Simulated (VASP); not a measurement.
VASP runs on CoO (rock salt, AFM-II order) share one base input (PBE GGA, plane waves, VASP's PBE PAW potentials (set 64)) and change the settings named in each case.

File KPOINTS:
```
kpoints
0
gamma
8 8 8
```

### POSCAR
```
CoO
5.3217610
  0.8164966446   0.4082483223   0.4082483223
  0.4082483223   0.8164966446   0.4082483223
  0.4082483223   0.4082483223   0.8164966446
Co O
2 2
Cartesian
  0.0000000000   0.0000000000   0.0000000000
  0.8164966446   0.8164966446   0.8164966446
  0.4082483223   0.4082483223   0.4082483223
  1.2247449669   1.2247449669   1.2247449669
```

INCAR:
```
# general
SYSTEM =CoO
PREC   =Accurate
ENCUT  =520
LREAL  =.False.
LASPH  =.True.

# electronic loop
EDIFF  =1E-6
NELM   =100
ALGO   =Normal
LMAXMIX=4

# smearing
ISMEAR =0
SIGMA  =0.05

# functional
GGA    =PE

# spin
ISPIN  =2
MAGMOM =3.0 -3.0 0.0 0.0

# ions
ISIF   =2

# output
LWAVE  =.False.
LCHARG =.False.
LORBIT =10
```

POTCAR, in this order: Co O (PBE.64 set). Program: vasp_std.

**Question.** The input is changed, and against the base run the energy per atom (σ→0) goes up by 0.023 eV/atom; the pressure decreases by 1.69 GPa. What was changed between the two runs?
A) NUPDOWN = 2
B) ISPIN = 1, the spin start removed
C) MAGMOM = 0 0 0 0
D) NUPDOWN = 1

**Answer.** D, NUPDOWN = 1

The compound is CoO in the rock salt, AFM-II order structure. The cell was not relaxed at this level. The spin order is the one that the start imposed; others were not tried in this run.
